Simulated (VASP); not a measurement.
These are PBE GGA, VASP's PBE PAW potentials (set 64) (plane waves; VASP) values and carry that method's errors.

A VASP calculation is set up with these files.

File POSCAR:
```
Zn32PSe31
1
   11.4825331920     0.0000000000     0.0000000000
    0.0000000000    11.4825331920     0.0000000000
   -0.0000000000    -0.0000000000    11.4825331920
Zn Se P
32 31 1
Direct
  0.5000000000   0.0000000000   0.0000000000
  0.7500000000   0.2500000000   0.0000000000
  0.7500000000   0.0000000000   0.2500000000
  0.0000000000   0.0000000000   0.0000000000
  0.2500000000   0.2500000000   0.0000000000
  0.5000000000   0.5000000000   0.0000000000
  0.7500000000   0.7500000000   0.0000000000
  0.2500000000   0.0000000000   0.2500000000
  0.5017850000   0.2543360000   0.2512060000
  0.7456320000   0.4962280000   0.2506020000
  0.5000000000   0.0000000000   0.5000000000
  0.7462500000   0.2480790000   0.4963470000
  0.7500000000   0.0000000000   0.7500000000
  0.0000000000   0.5000000000   0.0000000000
  0.2500000000   0.7500000000   0.0000000000
  0.0000000000   0.2500000000   0.2500000000
  0.2500000000   0.5000000000   0.2500000000
  0.5000000000   0.7500000000   0.2500000000
  0.0000000000   0.0000000000   0.5000000000
  0.2500000000   0.2500000000   0.5000000000
  0.4981560000   0.5003510000   0.4965980000
  0.7500000000   0.7500000000   0.5000000000
  0.2500000000   0.0000000000   0.7500000000
  0.5000000000   0.2500000000   0.7500000000
  0.7500000000   0.5000000000   0.7500000000
  0.0000000000   0.7500000000   0.2500000000
  0.0000000000   0.5000000000   0.5000000000
  0.2500000000   0.7500000000   0.5000000000
  0.0000000000   0.2500000000   0.7500000000
  0.2500000000   0.5000000000   0.7500000000
  0.5000000000   0.7500000000   0.7500000000
  0.0000000000   0.7500000000   0.7500000000
  0.6250000000   0.1250000000   0.1250000000
  0.8750000000   0.3750000000   0.1250000000
  0.8750000000   0.1250000000   0.3750000000
  0.1250000000   0.1250000000   0.1250000000
  0.3750000000   0.3750000000   0.1250000000
  0.6250000000   0.6250000000   0.1250000000
  0.8750000000   0.8750000000   0.1250000000
  0.3750000000   0.1250000000   0.3750000000
  0.8750000000   0.6250000000   0.3750000000
  0.6250000000   0.1250000000   0.6250000000
  0.8750000000   0.3750000000   0.6250000000
  0.8750000000   0.1250000000   0.8750000000
  0.1250000000   0.6250000000   0.1250000000
  0.3750000000   0.8750000000   0.1250000000
  0.1250000000   0.3750000000   0.3750000000
  0.3750000000   0.6250000000   0.3750000000
  0.6250000000   0.8750000000   0.3750000000
  0.1250000000   0.1250000000   0.6250000000
  0.3750000000   0.3750000000   0.6250000000
  0.6250000000   0.6250000000   0.6250000000
  0.8750000000   0.8750000000   0.6250000000
  0.3750000000   0.1250000000   0.8750000000
  0.6250000000   0.3750000000   0.8750000000
  0.8750000000   0.6250000000   0.8750000000
  0.1250000000   0.8750000000   0.3750000000
  0.1250000000   0.6250000000   0.6250000000
  0.3750000000   0.8750000000   0.6250000000
  0.1250000000   0.3750000000   0.8750000000
  0.3750000000   0.6250000000   0.8750000000
  0.6250000000   0.8750000000   0.8750000000
  0.1250000000   0.8750000000   0.8750000000
  0.6207520000   0.3718220000   0.3762820000
```

INCAR:
```
SYSTEM = Zn32PSe31
PREC = Normal
ENCUT = 400
EDIFF = 1E-5
NELM = 100
ALGO = Fast
LREAL = Auto
LASPH = .TRUE.
ISMEAR = 0
SIGMA = 0.05
GGA = PE
LMAXMIX = 4
LWAVE = .FALSE.
LCHARG = .FALSE.
NELMIN = 4
ISYM = 0
NELECT = 573.0
ISPIN = 2
NUPDOWN = 1
MAGMOM = 64*0.0156
LORBIT = 10
IBRION = 2
ISIF = 2
NSW = 60
EDIFFG = -0.03
```

**KPOINTS**
```
Automatic mesh
0
Gamma
1 1 1
0 0 0
```

POTCAR, in this order: Zn Se P (PBE.64 set). Program: vasp_gam.

Output

OSZICAR:
```
       N       E                     dE             d eps       ncg     rms          rms(c)
DAV:   1     0.688444980269E+04    0.68844E+04   -0.21914E+05  1372   0.183E+03
DAV:   2     0.130864170927E+04   -0.55758E+04   -0.54188E+04  1372   0.505E+02
DAV:   3    -0.393808578510E+02   -0.13480E+04   -0.12492E+04  1498   0.200E+02
DAV:   4    -0.197851227351E+03   -0.15847E+03   -0.15559E+03  1560   0.683E+01
DAV:   5    -0.202507352190E+03   -0.46561E+01   -0.46274E+01  1512   0.110E+01    0.258E+01
RMM:   6    -0.194096720963E+03    0.84106E+01   -0.29017E+01  1372   0.120E+01    0.205E+01
RMM:   7    -0.193390892388E+03    0.70583E+00   -0.83705E+00  1372   0.590E+00    0.734E+00
RMM:   8    -0.193530764783E+03   -0.13987E+00   -0.23126E+00  1376   0.216E+00    0.283E+00
RMM:   9    -0.193483021403E+03    0.47743E-01   -0.37986E-01  1398   0.140E+00    0.119E+00
RMM:  10    -0.193460138409E+03    0.22883E-01   -0.10348E-01  1372   0.569E-01    0.446E-01
RMM:  11    -0.193461561070E+03   -0.14227E-02   -0.14835E-02  1405   0.215E-01    0.325E-01
RMM:  12    -0.193462593100E+03   -0.10320E-02   -0.43762E-03  1383   0.120E-01    0.260E-01
RMM:  13    -0.193462567322E+03    0.25778E-04   -0.24770E-03  1374   0.105E-01    0.363E-02
RMM:  14    -0.193462603678E+03   -0.36356E-04   -0.39121E-04  1423   0.337E-02    0.364E-02
RMM:  15    -0.193462601863E+03    0.18156E-05   -0.87531E-05  1145   0.157E-02
   1 F= -.19346260E+03 E0= -.19342476E+03  d E =-.193463E+03  mag=     1.0000
       N       E                     dE             d eps       ncg     rms          rms(c)
DAV:   1    -0.193516463076E+03   -0.53859E-01   -0.15940E+01  1480   0.592E+00    0.552E-01
RMM:   2    -0.193524125678E+03   -0.76626E-02   -0.85551E-02  1372   0.539E-01    0.217E-01
RMM:   3    -0.193525229924E+03   -0.11042E-02   -0.12317E-02  1380   0.193E-01    0.122E-01
RMM:   4    -0.193525372518E+03   -0.14259E-03   -0.21981E-03  1417   0.901E-02    0.986E-02
RMM:   5    -0.193525360022E+03    0.12496E-04   -0.54373E-04  1376   0.466E-02    0.416E-02
RMM:   6    -0.193525375880E+03   -0.15858E-04   -0.14990E-04  1240   0.215E-02    0.131E-02
RMM:   7    -0.193525375134E+03    0.74648E-06   -0.31673E-05   922   0.101E-02
   2 F= -.19352538E+03 E0= -.19348715E+03  d E =-.627733E-01  mag=     1.0000
       N       E                     dE             d eps       ncg     rms          rms(c)
DAV:   1    -0.193547416222E+03   -0.22040E-01   -0.63148E+01  1456   0.115E+01    0.111E+00
RMM:   2    -0.193581321649E+03   -0.33905E-01   -0.36987E-01  1372   0.117E+00    0.453E-01
RMM:   3    -0.193585472572E+03   -0.41509E-02   -0.49388E-02  1380   0.411E-01    0.247E-01
RMM:   4    -0.193585946203E+03   -0.47363E-03   -0.86834E-03  1402   0.199E-01    0.201E-01
RMM:   5    -0.193585864588E+03    0.81615E-04   -0.18164E-03  1372   0.833E-02    0.739E-02
RMM:   6    -0.193585920836E+03   -0.56247E-04   -0.50689E-04  1335   0.391E-02    0.316E-02
RMM:   7    -0.193585916827E+03    0.40086E-05   -0.10649E-04  1144   0.198E-02    0.167E-02
RMM:   8    -0.193585916722E+03    0.10466E-06   -0.55229E-05  1014   0.112E-02
   3 F= -.19358592E+03 E0= -.19354745E+03  d E =-.123315E+00  mag=     1.0000
       N       E                     dE             d eps       ncg     rms          rms(c)
DAV:   1    -0.193586500180E+03   -0.58335E-03   -0.26796E+00  1480   0.227E+00    0.224E-01
RMM:   2    -0.193587718201E+03   -0.12180E-02   -0.12976E-02  1372   0.199E-01    0.911E-02
RMM:   3    -0.193587891052E+03   -0.17285E-03   -0.18754E-03  1378   0.729E-02    0.491E-02
RMM:   4    -0.193587910052E+03   -0.19000E-04   -0.32381E-04  1313   0.357E-02    0.402E-02
RMM:   5    -0.193587908517E+03    0.15354E-05   -0.73152E-05  1071   0.172E-02
   4 F= -.19358791E+03 E0= -.19354942E+03  d E =-.125307E+00  mag=     1.0000
       N       E                     dE             d eps       ncg     rms          rms(c)
DAV:   1    -0.193598059763E+03   -0.10150E-01   -0.56290E+00  1400   0.362E+00    0.468E-01
RMM:   2    -0.193603622493E+03   -0.55627E-02   -0.61542E-02  1372   0.416E-01    0.158E-01
RMM:   3    -0.193604314762E+03   -0.69227E-03   -0.78750E-03  1375   0.161E-01    0.117E-01
RMM:   4    -0.193604361358E+03   -0.46597E-04   -0.12147E-03  1396   0.750E-02    0.868E-02
RMM:   5    -0.193604346170E+03    0.15188E-04   -0.32884E-04  1372   0.376E-02    0.248E-02
RMM:   6    -0.193604354935E+03   -0.87653E-05   -0.68476E-05  1096   0.145E-02
   5 F= -.19360435E+03 E0= -.19356581E+03  d E =-.164464E-01  mag=     1.0000
       N       E                     dE             d eps       ncg     rms          rms(c)
DAV:   1    -0.193605222249E+03   -0.87608E-03   -0.26449E+00  1440   0.250E+00    0.325E-01
RMM:   2    -0.193607880112E+03   -0.26579E-02   -0.29443E-02  1372   0.286E-01    0.112E-01
RMM:   3    -0.193608221112E+03   -0.34100E-03   -0.37987E-03  1376   0.111E-01    0.826E-02
RMM:   4    -0.193608245042E+03   -0.23930E-04   -0.58610E-04  1398   0.520E-02    0.601E-02
RMM:   5    -0.193608238936E+03    0.61062E-05   -0.15489E-04  1322   0.261E-02    0.175E-02
RMM:   6    -0.193608243271E+03   -0.43351E-05   -0.32842E-05   951   0.999E-03
   6 F= -.19360824E+03 E0= -.19356968E+03  d E =-.203348E-01  mag=     1.0000
       N       E                     dE             d eps       ncg     rms          rms(c)
DAV:   1    -0.193608239360E+03   -0.42447E-06   -0.20826E-02  1484   0.224E-01    0.307E-02
RMM:   2    -0.193608262373E+03   -0.23013E-04   -0.25877E-04  1290   0.271E-02    0.114E-02
RMM:   3    -0.193608265917E+03   -0.35447E-05   -0.35251E-05   950   0.107E-02    0.877E-03
RMM:   4    -0.193608266290E+03   -0.37307E-06   -0.60198E-06   782   0.588E-03
   7 F= -.19360827E+03 E0= -.19356970E+03  d E =-.203578E-01  mag=     1.0000
       N       E                     dE             d eps       ncg     rms          rms(c)
DAV:   1    -0.193609929486E+03   -0.16636E-02   -0.11712E+00  1400   0.188E+00    0.204E-01
RMM:   2    -0.193610990553E+03   -0.10611E-02   -0.12188E-02  1372   0.196E-01    0.691E-02
RMM:   3    -0.193611127741E+03   -0.13719E-03   -0.16175E-03  1378   0.745E-02    0.488E-02
RMM:   4    -0.193611135474E+03   -0.77328E-05   -0.25229E-04  1402   0.343E-02    0.376E-02
RMM:   5    -0.193611130121E+03    0.53527E-05   -0.61700E-05  1134   0.168E-02
   8 F= -.19361113E+03 E0= -.19357257E+03  d E =-.286383E-02  mag=     1.0000
       N       E                     dE             d eps       ncg     rms          rms(c)
DAV:   1    -0.193611243352E+03   -0.10788E-03   -0.29897E-01  1432   0.949E-01    0.106E-01
RMM:   2    -0.193611512445E+03   -0.26909E-03   -0.31604E-03  1372   0.995E-02    0.375E-02
RMM:   3    -0.193611550677E+03   -0.38232E-04   -0.43210E-04  1377   0.380E-02    0.252E-02
RMM:   4    -0.193611553463E+03   -0.27863E-05   -0.68487E-05  1142   0.174E-02
   9 F= -.19361155E+03 E0= -.19357299E+03  d E =-.328717E-02  mag=     1.0000
       N       E                     dE             d eps       ncg     rms          rms(c)
DAV:   1    -0.193611991854E+03   -0.44118E-03   -0.34306E-01  1400   0.103E+00    0.924E-02
RMM:   2    -0.193612231978E+03   -0.24012E-03   -0.26762E-03  1372   0.101E-01    0.363E-02
RMM:   3    -0.193612264829E+03   -0.32851E-04   -0.40423E-04  1373   0.386E-02    0.242E-02
RMM:   4    -0.193612268408E+03   -0.35788E-05   -0.73250E-05  1166   0.188E-02
  10 F= -.19361227E+03 E0= -.19357370E+03  d E =-.714945E-03  mag=     1.0000
```

### OUTCAR
```
------------------------ aborting loop because EDIFF is reached ----------------------------------------
  FORCE on cell =-STRESS in cart. coord.  units (eV):
  Direction    XX          YY          ZZ          XY          YZ          ZX
  --------------------------------------------------------------------------------------
  Total      -18.7898189    -18.8047518    -18.8149505     -0.0334347     -0.0306706      0.0081737
  in kB      -19.8847461    -19.9005491    -19.9113421     -0.0353830     -0.0324578      0.0086500
  external PRESSURE =     -19.8988791 kB  Pullay stress =       0.0000000 kB
  volume of cell :     1513.96
      direct lattice vectors                 reciprocal lattice vectors
    11.482533192  0.000000000  0.000000000     0.087088797  0.000000000  0.000000000
     0.000000000 11.482533192  0.000000000     0.000000000  0.087088797  0.000000000
     0.000000000  0.000000000 11.482533192     0.000000000  0.000000000  0.087088797
  FREE ENERGIE OF THE ION-ELECTRON SYSTEM (eV)
  ---------------------------------------------------
  free  energy   TOTEN  =      -193.6122684080 eV

  energy  without entropy=     -193.5351402122  energy(sigma->0) =     -193.57370431

 total charge

# of ion       s       p       d       tot
------------------------------------------
    1        0.516   0.415   9.777  10.708
    2        0.515   0.416   9.777  10.708
    3        0.515   0.416   9.777  10.708
    4        0.516   0.417   9.778  10.710
    5        0.516   0.415   9.777  10.708
    6        0.515   0.416   9.777  10.708
    7        0.516   0.415   9.777  10.707
    8        0.516   0.415   9.777  10.708
    9        0.538   0.425   9.763  10.726
   10        0.538   0.423   9.763  10.724
   11        0.515   0.416   9.777  10.708
   12        0.538   0.424   9.763  10.724
   13        0.516   0.415   9.777  10.708
   14        0.516   0.415   9.777  10.707
   15        0.516   0.417   9.778  10.710
   16        0.515   0.416   9.777  10.708
   17        0.515   0.416   9.777  10.708
   18        0.515   0.416   9.777  10.708
   19        0.516   0.415   9.777  10.707
   20        0.515   0.416   9.777  10.708
   21        0.538   0.425   9.763  10.725
   22        0.515   0.416   9.777  10.708
   23        0.516   0.417   9.778  10.710
   24        0.515   0.416   9.777  10.708
   25        0.515   0.416   9.777  10.708
   26        0.516   0.415   9.777  10.707
   27        0.515   0.416   9.777  10.708
   28        0.516   0.415   9.777  10.708
   29        0.516   0.415   9.777  10.707
   30        0.516   0.415   9.777  10.708
   31        0.516   0.415   9.777  10.708
   32        0.516   0.417   9.778  10.710
   33        1.435   2.392   0.026   3.853
   34        1.435   2.391   0.026   3.852
   35        1.435   2.392   0.026   3.853
   36        1.434   2.398   0.026   3.859
   37        1.435   2.392   0.026   3.853
   38        1.435   2.392   0.026   3.852
   39        1.434   2.398   0.026   3.858
   40        1.435   2.392   0.026   3.853
   41        1.435   2.391   0.026   3.852
   42        1.435   2.392   0.026   3.852
   43        1.435   2.391   0.025   3.852
   44        1.434   2.398   0.026   3.858
   45        1.434   2.398   0.026   3.858
   46        1.434   2.398   0.026   3.859
   47        1.433   2.401   0.026   3.860
   48        1.435   2.392   0.026   3.853
   49        1.433   2.401   0.026   3.860
   50        1.434   2.398   0.026   3.859
   51        1.435   2.392   0.026   3.853
   52        1.435   2.392   0.026   3.852
   53        1.434   2.398   0.026   3.859
   54        1.434   2.398   0.026   3.859
   55        1.433   2.401   0.026   3.860
   56        1.434   2.398   0.026   3.859
   57        1.435   2.393   0.026   3.854
   58        1.434   2.399   0.026   3.859
   59        1.434   2.398   0.026   3.859
   60        1.435   2.393   0.026   3.854
   61        1.434   2.398   0.026   3.859
   62        1.435   2.393   0.026   3.854
   63        1.434   2.399   0.026   3.859
   64        1.018   1.483   0.000   2.501
--------------------------------------------------
tot         62.074  89.075 313.614 464.762

 magnetization (x)

# of ion       s       p       d       tot
------------------------------------------
    1       -0.001   0.001   0.003   0.003
    2       -0.001  -0.000   0.003   0.002
    3       -0.001  -0.000   0.003   0.002
    4       -0.001   0.000   0.003   0.002
    5       -0.001   0.001   0.003   0.003
    6       -0.001  -0.000   0.003   0.002
    7       -0.001   0.001   0.003   0.003
    8       -0.001   0.001   0.003   0.003
    9       -0.001   0.003   0.006   0.009
   10       -0.001   0.003   0.006   0.009
   11       -0.001  -0.000   0.003   0.002
   12       -0.001   0.003   0.006   0.009
   13       -0.001   0.001   0.003   0.003
   14       -0.001   0.001   0.003   0.003
   15       -0.001   0.000   0.003   0.002
   16       -0.001  -0.000   0.003   0.002
   17       -0.001  -0.000   0.003   0.002
...
```
(Selected blocks of OUTCAR.)

### CONTCAR
```
Zn32PSe31
   1.00000000000000
    11.4825331920000000    0.0000000000000000    0.0000000000000000
     0.0000000000000000   11.4825331920000000    0.0000000000000000
     0.0000000000000000    0.0000000000000000   11.4825331920000000
  Zn              Se              P
    32    31     1
Direct
     0.4997870987069653    0.0004531854259905    0.0003562947429792
     0.7497967478385735    0.2500317774021759    0.0007326093750430
     0.7497121656536109    0.0007330359652484    0.2500039810674682
     0.9999147900206967    0.9999643757164765    0.9999612313699914
     0.2501727752811693    0.2497054218111179    0.0002025407567274
     0.5000708048033534    0.4999488469615648    0.0005933837122210
     0.7501200238278799    0.7493863574671764    0.0004012660518303
     0.2502888438798251    0.0003563800997556    0.2497994771087629
     0.5066999347531688    0.2572962307507973    0.2568449085676410
     0.7419597353495556    0.4920927526579923    0.2575505308404027
     0.4999239601197967    0.0006931658134284    0.4997488226467458
     0.7421490575303724    0.2567867589059052    0.4924041442517859
     0.7501570715214044    0.0002337276916091    0.7496094075971668
     0.9992952482317750    0.5000874007997695    0.0004259361859949
     0.2499136981301399    0.7499757545519304    0.9999543530705999
     0.9991121701037458    0.2501681058631726    0.2500645098086497
     0.2504631264388099    0.4998095709607933    0.2500238008868310
     0.5001441348011755    0.7493037626824385    0.2499436143056439
     0.9994630337252515    0.0003783031569398    0.5001717221613411
     0.2506757111454779    0.2500186686865393    0.4998046213782975
     0.5065105509319533    0.4931199592533704    0.4926610536779640
     0.7498250801876939    0.7490842104283078    0.4997522605316169
     0.2499061380553077    0.9999933752988273    0.7499630810736271
     0.5000467077466647    0.2501834544041945    0.7491798087510952
     0.7498086082473988    0.4997260409852482    0.7490533616185859
     0.9992728270327558    0.7493825252398157    0.2499586914587468
     0.9989682550225689    0.4997878345506670    0.4998193013397735
     0.2500782419087310    0.7496646734630369    0.5002126888023939
     0.9994016932159870    0.2499625215584817    0.7494210100231337
     0.2501928419713205    0.5001484594284906    0.7495679382600420
     0.4998545257398884    0.7495395758589454    0.7494803639212367
     0.9999112309779525    0.7499301990630100    0.7499699037553005
     0.6242614947433059    0.1257235419715069    0.1256607983413107
     0.8740247616486556    0.3755462708298575    0.1258024401598874
     0.8741833920551674    0.1256355661118711    0.3754539852291602
     0.1248583421557392    0.1249728851056257    0.1249815545657382
     0.3753953207406588    0.3745205944006656    0.1253856038367852
     0.6254511381025128    0.6241719181974045    0.1257120558031507
     0.8749133272803880    0.8749468628314954    0.1249605320204638
     0.3754776628703816    0.1255599548427397    0.3743243491296471
     0.8739340641695752    0.6239394022210940    0.3742824056474137
     0.6253567740666413    0.1254601288585831    0.6244041319414952
     0.8739599886175655    0.3741977635310837    0.6239897773529861
     0.8749561673622164    0.1249755257514638    0.8749661677812195
     0.1248387548136309    0.6250062462827227    0.1249346659199693
     0.3749045577768345    0.8749774947501130    0.1249284110819687
     0.1248690177614984    0.3749628719874690    0.3749999484066638
     0.3753937850415800    0.6245210883445885    0.3753890026704730
     0.6249542173443553    0.8749527188051600    0.3749682905801900
     0.1249206852640616    0.1249734880763590    0.6249852493786094
     0.3754252118736403    0.3755003417628154    0.6243949545515575
     0.6243025985467848    0.6242157508476234    0.6241860494585115
     0.8749111464722233    0.8748681968234776    0.6249233628341905
     0.3749386417667641    0.1249734438543191    0.8749031002179481
     0.6249662502072924    0.3749730013565687    0.8749521925835425
     0.8748768282066333    0.6248987618856554    0.8748818311603828
     0.1247984898020152    0.8749405431497201    0.3748984940995874
     0.1247878891521760    0.6249071597066049    0.6249268771798342
     0.3748858277842445    0.8749803655459637    0.6249836817342418
     0.1247916234743404    0.3749905331646378    0.8749803663464745
     0.3748815015752510    0.6250153294430668    0.8749299630471861
     0.6249251889339171    0.8749232151035619    0.8750270795879425
     0.1249240536070736    0.8749672073706463    0.8749592035374111
     0.6239094638819128    0.3746714141823227    0.3753218547144229
```

The cell is charged, with a uniform compensating background. The supercell is sampled at Γ alone, which is coarse: total energies, pressure and levels can be off, energies of defects by several tenths of an eV.

The cell is a supercell with a defect, built from ZnSe (zinc blende): P_Se, charge +2. P on a Se site is an acceptor, so at this charge the cell has three holes. They spread over the host's valence band instead of sitting in a level of the defect, so this is not a true localised +2 state of P_Se. The total moment of 1 μB is imposed by NUPDOWN, and no other spin state was tried in this run. The energy holds no correction for the charged cell's finite size.
